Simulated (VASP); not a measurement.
# YNiC2 with rev-vdW-DF2 + U: from relaxation to properties, part 5 of 11

What structure and properties does rev-vdW-DF2 + U give YNiC2, and how near are they to the measured ones? The start is a computed cell from the Materials Project.

VASP 6.6.1, plane waves and PAW; the level of theory is named at each step.

Still holding for the runs below: A U on the itinerant d states of such a compound is hard to justify; it moves the bands at the Fermi level.

So far. Step 5 (Magnetic order: antiferromagnetic, q = (1/2, 1/2, 0)): The energy lies -0.6 meV an atom from the first pattern, a difference of sampling, since both runs hold the same state. The moments fall under 0.1 μB, and the mesh shows no gap. Step 6 (The orders side by side): All patterns lost their moments. Runs that ended non-magnetic differ by up to 1.4 meV an atom among themselves, which is the error from the unlike meshes of the cells. The session goes on with moments started at or near zero.

### Step 7. Full relaxation (rev-vdW-DF2 + U)

This step: rev-vdW-DF2, DFT+U (Ni d 5 eV), zero-moment start; plane waves and PAW (Y_sv, Ni, C) (VASP 6.6.1).

System of this step: YNiC2. Symmetry: Amm2, No. 38, orthorhombic system. Conventional cell: a = 3.611 Å, b = 4.486 Å, c = 5.982 Å, α = 90.00°, β = 90.00°, γ = 90.00°. Nearest to Y lie 8 C at 2.64 to 2.67 Å and 6 Ni at 2.95 Å. Nearest to Ni lie 4 C at 1.93 to 1.98 Å and 6 Y at 2.95 Å. C has 1 C at 1.37 Å and 2 Ni at 1.93 to 1.98 Å and 4 Y at 2.64 to 2.67 Å nearest. Farther neighbours are not listed.

Properties are meant for the cell that this level of theory prefers, so cell and atoms are relaxed first (ISIF = 3) until forces and stress are small; EDIFFG sets the threshold.

INCAR reads:

```
SYSTEM = YNiC2
PREC = Accurate
ENCUT = 520
EDIFF = 1E-06
NELM = 100
ISMEAR = 0
SIGMA = 0.05
LREAL = .FALSE.
ALGO = Normal
GGA = MK
AGGAC = 0
LUSE_VDW = .TRUE.
PARAM1 = 0.1234
PARAM2 = 0.711357
ZAB_VDW = -1.8867
LASPH = .TRUE.
NBANDS = 22
ISPIN = 2
MAGMOM = 0 0 -0 -0
LDAU = .TRUE.
LDAUTYPE = 2
LDAUL = -1 2 -1
LDAUU = 0 5 0
LDAUJ = 0 0 0
LDAUPRINT = 1
LMAXMIX = 4
LORBIT = 11
LWAVE = .FALSE.
LCHARG = .FALSE.
KPAR = 8
IBRION = 2
NSW = 60
ISIF = 3
EDIFFG = -0.01
```

POSCAR reads:

```
YNiC2
1.0
    3.6105177600      0.0000000000      0.0000000000
    0.0000000000      2.2427958100      2.9912346600
    0.0000000000     -2.2427958100      2.9912346600
Y Ni C
1 1 2
Direct
    0.0000000000      0.0031364700      0.0031364700
    0.5000000000      0.6134320900      0.6134320900
    0.5000000000      0.4558403800      0.1505910600
    0.5000000000      0.1505910600      0.4558403800
```

KPOINTS reads:

```
Automatic mesh
0
Gamma
7 8 8
0 0 0
```

The projector-augmented-wave data sets are Y_sv, Ni and C (PBE family, release 64).

The run is started by

```console
mpirun -np 8 vasp_std
```

The log of the run:

```text
[banner, memory and clock lines left out]
running    8 mpi-ranks, on    1 nodes
 distrk:  each k-point on    1 cores,    8 groups
 distr:  one band on    1 cores,    1 groups

 POSCAR found type information on POSCAR Y NiC
 POSCAR found :  3 types and       4 ions
 [... a notice as in an earlier step ...]

 [... a notice as in an earlier step ...]

 [... a notice as in an earlier step ...]

 LDA part: xc-table for (Slater+PW92), standard interpolation
 POSCAR, INCAR and KPOINTS ok, starting setup
 FFT: planning ... GRIDC
 FFT: planning ... GRID_SOFT
 FFT: planning ... GRID
 WAVECAR not read
 entering main loop
       N       E                     dE             d eps       ncg     rms          rms(c)
DAV:   1     0.180758556997E+03    0.18076E+03   -0.14136E+04  7392   0.146E+03
DAV:   2    -0.116450745405E+02   -0.19240E+03   -0.18137E+03  7970   0.332E+02
DAV:   3    -0.267995289375E+02   -0.15154E+02   -0.14816E+02  9154   0.924E+01
DAV:   4    -0.273624065857E+02   -0.56288E+00   -0.56126E+00 10010   0.158E+01
DAV:   5    -0.273779603867E+02   -0.15554E-01   -0.15546E-01  9684   0.256E+00    0.328E+01
DAV:   6    -0.265732554247E+02    0.80470E+00   -0.66803E+01 11006   0.984E+01    0.268E+01
DAV:   7    -0.229011213613E+02    0.36721E+01   -0.23169E+01  8980   0.889E+01    0.210E+01
DAV:   8    -0.227869682533E+02    0.11415E+00   -0.26370E+00 10734   0.158E+01    0.124E+01
DAV:   9    -0.227915393809E+02   -0.45711E-02   -0.17604E-01 10692   0.286E+00    0.960E-01
DAV:  10    -0.227854631862E+02    0.60762E-02   -0.81539E-02 10208   0.401E+00    0.626E-01
DAV:  11    -0.227843651011E+02    0.10981E-02   -0.10656E-02  9908   0.149E+00    0.235E-01
DAV:  12    -0.227845343726E+02   -0.16927E-03   -0.72337E-04  9836   0.311E-01    0.735E-02
DAV:  13    -0.227845253545E+02    0.90181E-05   -0.13841E-04 10636   0.134E-01    0.238E-02
DAV:  14    -0.227845291739E+02   -0.38194E-05   -0.14768E-05 11474   0.373E-02    0.143E-02
DAV:  15    -0.227845312833E+02   -0.21094E-05   -0.40129E-06  7124   0.225E-02    0.793E-03
DAV:  16    -0.227845314366E+02   -0.15336E-06   -0.15009E-06  4660   0.159E-02
   1 F= -.22784531E+02 E0= -.22784071E+02  d E =-.227845E+02  mag=     0.0000
 curvature:   0.00 expect dE= 0.000E+00 dE for cont linesearch  0.000E+00
 trial: gam= 0.00000 g(F)=  0.329E-02 g(S)=  0.455E-01 ort = 0.000E+00 (trialstep = 0.100E+01)
 search vector abs. value=  0.488E-01
 bond charge predicted
       N       E                     dE             d eps       ncg     rms          rms(c)
DAV:   1    -0.233606161555E+02   -0.57608E+00   -0.86686E+00  9208   0.354E+01    0.836E+00
DAV:   2    -0.242551563405E+02   -0.89454E+00   -0.18021E+01  9352   0.619E+01    0.105E+01
DAV:   3    -0.227946071286E+02    0.14605E+01   -0.61668E+00  8520   0.470E+01    0.144E+00
DAV:   4    -0.227959038542E+02   -0.12967E-02   -0.46169E-01 11040   0.506E+00    0.159E+00
DAV:   5    -0.227882389957E+02    0.76649E-02   -0.55025E-02 11816   0.298E+00    0.109E+00
DAV:   6    -0.227896077720E+02   -0.13688E-02   -0.28351E-03  9280   0.363E-01    0.849E-01
DAV:   7    -0.227907190146E+02   -0.11112E-02   -0.69908E-03 12768   0.838E-01    0.121E-01
DAV:   8    -0.227906976899E+02    0.21325E-04   -0.34425E-04  8132   0.136E-01    0.846E-02
DAV:   9    -0.227907333605E+02   -0.35671E-04   -0.52097E-05 10640   0.554E-02    0.118E-01
DAV:  10    -0.227907487197E+02   -0.15359E-04   -0.74556E-05 12948   0.694E-02    0.791E-03
DAV:  11    -0.227907490779E+02   -0.35825E-06   -0.40709E-06  8396   0.152E-02
   2 F= -.22790749E+02 E0= -.22790407E+02  d E =-.621764E-02  mag=     0.0000
[... from here on, the cycles between the ionic steps are left out ...]
   3 F= -.22798877E+02 E0= -.22798481E+02  d E =-.143453E-01  mag=    -0.0000
   4 F= -.22791278E+02 E0= -.22790940E+02  d E =0.759909E-02  mag=     0.0000
   5 F= -.22801859E+02 E0= -.22801484E+02  d E =-.298187E-02  mag=    -0.0000
   6 F= -.22803227E+02 E0= -.22802885E+02  d E =-.136878E-02  mag=     0.0000
   7 F= -.22803259E+02 E0= -.22802922E+02  d E =-.140086E-02  mag=    -0.0000
   8 F= -.22803374E+02 E0= -.22803038E+02  d E =-.115027E-03  mag=     0.0000
   9 F= -.22803374E+02 E0= -.22803038E+02  d E =-.114757E-03  mag=     0.0000
  10 F= -.22803305E+02 E0= -.22802976E+02  d E =0.690019E-04  mag=    -0.0000
  11 F= -.22803388E+02 E0= -.22803054E+02  d E =-.136194E-04  mag=     0.0000
  12 F= -.22803387E+02 E0= -.22803053E+02  d E =-.131011E-04  mag=     0.0000
  13 F= -.22803388E+02 E0= -.22803054E+02  d E =-.136480E-04  mag=     0.0000
  14 F= -.22803387E+02 E0= -.22803053E+02  d E =-.132074E-04  mag=     0.0000
  15 F= -.22803387E+02 E0= -.22803053E+02  d E =-.132676E-04  mag=    -0.0000
 curvature:  -0.01 expect dE=-0.207E-06 dE for cont linesearch -0.221E-09
 trial: gam= 0.00906 g(F)=  0.168E-04 g(S)=  0.242E-05 ort = 0.229E-05 (trialstep = 0.702E+00)
 search vector abs. value=  0.193E-04
 bond charge predicted
       N       E                     dE             d eps       ncg     rms          rms(c)
DAV:   1    -0.228033961142E+02   -0.86740E-05   -0.13610E-03  7392   0.247E-01    0.194E-02
DAV:   2    -0.228033971482E+02   -0.10341E-05   -0.32858E-05  9112   0.498E-02    0.121E-02
DAV:   3    -0.228033965112E+02    0.63707E-06   -0.15443E-06  5360   0.159E-02
  16 F= -.22803397E+02 E0= -.22803065E+02  d E =-.905845E-05  mag=     0.0000
 trial-energy change:   -0.000009  1 .order   -0.000009   -0.000014   -0.000005
 step:   1.1160(harm=  1.1160)  dis= 0.00049  next Energy=   -22.803398 (dE=-0.107E-04)
 reached required accuracy - stopping structural energy minimisation
```

Run time: 9.4 min. Hardware: 8 MPI ranks of AMD EPYC 7R43, shared host; peak memory 3.8 GiB; 75 min of CPU time.

From OUTCAR (step 7):

```text
   k-points           NKPTS =     84   k-points in BZ     NKDIM =     84   number of bands    NBANDS=     22

   NELECT =      29.0000    total number of electrons

atom =   2  type =  2  l = 2

 onsite density matrix

spin component  1

  0.8867  0.0000  0.0000  0.0000  0.0000
  0.0000  0.7572  0.0000  0.0000  0.0000
  0.0000  0.0000  0.9020  0.0000  0.0181
  0.0000  0.0000  0.0000  0.9367  0.0000
  0.0000  0.0000  0.0181  0.0000  0.8947

spin component  2

 occupancies and eigenvectors

  o =  0.7572  v =  0.0000  0.0000  0.0000  0.0000  0.0000  0.0000  1.0000  0.0000  0.0000  0.0000      0.0000  0.0000  0.0000  0.0000  0.0000  0.0000  0.0000  0.0000  0.0000  0.0000
  o =  0.7572  v =  0.0000  1.0000  0.0000  0.0000  0.0000  0.0000  0.0000  0.0000  0.0000  0.0000      0.0000  0.0000  0.0000  0.0000  0.0000  0.0000  0.0000  0.0000  0.0000  0.0000
  o =  0.8798  v =  0.0000  0.0000 -0.6336  0.0000  0.7737  0.0000  0.0000  0.0000  0.0000  0.0000      0.0000  0.0000  0.0000  0.0000  0.0000  0.0000  0.0000  0.0000  0.0000  0.0000
  o =  0.8798  v =  0.0000  0.0000  0.0000  0.0000  0.0000  0.0000  0.0000 -0.6336  0.0000  0.7737      0.0000  0.0000  0.0000  0.0000  0.0000  0.0000  0.0000  0.0000  0.0000  0.0000
  o =  0.8867  v =  1.0000  0.0000  0.0000  0.0000  0.0000  0.0000  0.0000  0.0000  0.0000  0.0000      0.0000  0.0000  0.0000  0.0000  0.0000  0.0000  0.0000  0.0000  0.0000  0.0000
  o =  0.8867  v =  0.0000  0.0000  0.0000  0.0000  0.0000  1.0000  0.0000  0.0000  0.0000  0.0000      0.0000  0.0000  0.0000  0.0000  0.0000  0.0000  0.0000  0.0000  0.0000  0.0000
  o =  0.9168  v =  0.0000  0.0000  0.7737  0.0000  0.6336  0.0000  0.0000  0.0000  0.0000  0.0000      0.0000  0.0000  0.0000  0.0000  0.0000  0.0000  0.0000  0.0000  0.0000  0.0000
  o =  0.9168  v =  0.0000  0.0000  0.0000  0.0000  0.0000  0.0000  0.0000 -0.7737  0.0000 -0.6336      0.0000  0.0000  0.0000  0.0000  0.0000  0.0000  0.0000  0.0000  0.0000  0.0000
  o =  0.9367  v =  0.0000  0.0000  0.0000 -1.0000  0.0000  0.0000  0.0000  0.0000  0.0000  0.0000      0.0000  0.0000  0.0000  0.0000  0.0000  0.0000  0.0000  0.0000  0.0000  0.0000
  o =  0.9367  v =  0.0000  0.0000  0.0000  0.0000  0.0000  0.0000  0.0000  0.0000 -1.0000  0.0000      0.0000  0.0000  0.0000  0.0000  0.0000  0.0000  0.0000  0.0000  0.0000  0.0000

 E-fermi :   6.8842

 spin component 1
 k-point     1 :       0.0000    0.0000    0.0000
  band No.  band energies     occupation
    ...
     10       2.8706      1.00000
     11       3.5245      1.00000
     12       3.7550      1.00000
     13       4.9215      1.00000
     14       5.2470      1.00000
     15       7.2003      0.00000
     16       7.4360      0.00000
     17       8.8269      0.00000
     18      10.5712      0.00000
     19      10.6420      0.00000
    ...

 k-point     2 :       0.1429    0.0000    0.0000
  band No.  band energies     occupation
    ...
     10       3.3472      1.00000
     11       3.4863      1.00000
     12       3.8035      1.00000
     13       4.7426      1.00000
     14       5.3490      1.00000
     15       7.1640      0.00000
     16       7.6014      0.00000
     17       8.2550      0.00000
     18       9.8274      0.00000
     19      11.1494      0.00000
    ...

Total vdW correction in eV:      3.8934235

  Total        0.0246332      0.0058709      0.0206970      0.0000000      0.0000000      0.0000000
  in kB        0.8366381      0.1993971      0.7029524      0.0000000      0.0000000      0.0000000
  external PRESSURE =       0.5796625 kB  Pullay stress =       0.0000000 kB

 POSITION                                       TOTAL-FORCE (eV/Angst)
 -----------------------------------------------------------------------------------
      0.00000      0.00000      0.01732         0.000000      0.000000     -0.004254
      1.77251      0.00000      3.64126         0.000000      0.000000     -0.001128
      1.77251      0.68528      1.81158         0.000000      0.004171      0.002691
      1.77251     -0.68528      1.81158         0.000000     -0.004171      0.002691
 -----------------------------------------------------------------------------------
    total drift:                                0.000000      0.000000      0.000328

  FREE ENERGIE OF THE ION-ELECTRON SYSTEM (eV)
  ---------------------------------------------------
  free  energy   TOTEN  =       -22.8033965112 eV

  energy  without entropy=      -22.8027330721  energy(sigma->0) =      -22.80306479

Total vdW correction in eV:      3.8933861

 reached required accuracy - stopping structural energy minimisation

 magnetization (x)
# of ion       s       p       d       f       tot
--------------------------------------------------
    1        0.000  -0.000   0.000  -0.000   0.000
    2       -0.000  -0.000   0.000   0.000   0.000
    3        0.000  -0.000   0.000   0.000  -0.000
    4        0.000  -0.000   0.000   0.000  -0.000
--------------------------------------------------
tot          0.000  -0.000   0.000  -0.000   0.000

[... 5 parts as in an earlier step ...]

[... 11 further parts left out ...]
```

This run allows spin, but its moments start at zero, where symmetry between the spins tends to hold them, although Ni can carry a moment. Its electron count is odd, so without a moment it is a metal by construction. The run keeps the 4 symmetry operations of its start, so it cannot find a distortion of lower symmetry.

The steps of the relaxation:

```csv
step,energy less that of the first step (eV),largest force (eV/Å),pressure (GPa),volume (Å³)
1,0.0000,0.2064,-3.64,48.44
2,-0.0062,0.6237,3.52,46.54
3,-0.0143,0.3463,0.34,47.34
4,-0.0067,0.8471,0.26,46.81
5,-0.0173,0.1016,0.21,47.16
6,-0.0187,0.0196,0.15,47.17
7,-0.0187,0.0349,0.04,47.17
8,-0.0188,0.0174,-0.08,47.19
9,-0.0188,0.0185,-0.17,47.19
10,-0.0188,0.0591,0.22,47.13
11,-0.0189,0.0114,0.05,47.17
12,-0.0189,0.0112,-0.02,47.17
13,-0.0189,0.0112,0.12,47.17
14,-0.0189,0.0107,-0.10,47.17
15,-0.0189,0.0113,0.00,47.17
16,-0.0189,0.0050,0.06,47.17
```

```csv
"conventional cell, symmetrised",before,after,change
a (Å),3.611,3.545,-1.8 %
b (Å),4.486,4.470,-0.4 %
c (Å),5.982,5.954,-0.5 %
volume (Å³/atom),12.11,11.79,-2.6 %
```

The atoms that moved most (Å, as changes of fractional coordinates times the final cell):

```csv
atom,dx,dy,dz,length
Ni2,0.000,0.000,-0.011,0.011
C3,0.000,0.003,0.006,0.007
C4,0.000,-0.003,0.006,0.007
```

Final coordinates:

```xyz
4
Lattice="3.5450 0.0000 0.0000 0.0000 2.2349 2.9770 0.0000 -2.2349 2.9770" Properties=species:S:1:pos:R:3 pbc="T T T"
Y     0.0000    0.0000    0.0173
Ni    1.7725    0.0000    3.6413
C     1.7725    0.6853    1.8116
C     1.7725   -0.6853    1.8116
```

Numbers from this step:

```
electrons                       : 29
bands                           : 22
irreducible k-points            : 84
symmetry operations             : 4
free energy (TOTEN)             : -22.80 eV
energy at zero smearing         : -22.80 eV
Fermi energy                    : 6.884 eV
pressure                        : 0.05797 GPa
SCF cycles over all ionic steps : 100
```

It ends with a largest force of 0.005 eV/Å and a pressure of 0.06 GPa.

[end of part 5 of 11]

[Lines on the potential files, build, host, timing and source positions are cut from VASP's logs without a mark.]

[Logs are printed without paths, hosts, clocks, repeated set-up lines and the standing remarks that a program may print on its own settings, such as how far it seeks lower states.]

[Hosts, paths, dates, database ids (printed as entryN), source tags and the programs' standing remarks are cut or masked in the printed files.]

[A measured line is paired with the nearest computed mode of its activity, which favours agreement.]

[In band tables of VASP the shares of atoms and orbitals are scaled to a sum of 1 inside the atoms' spheres.]
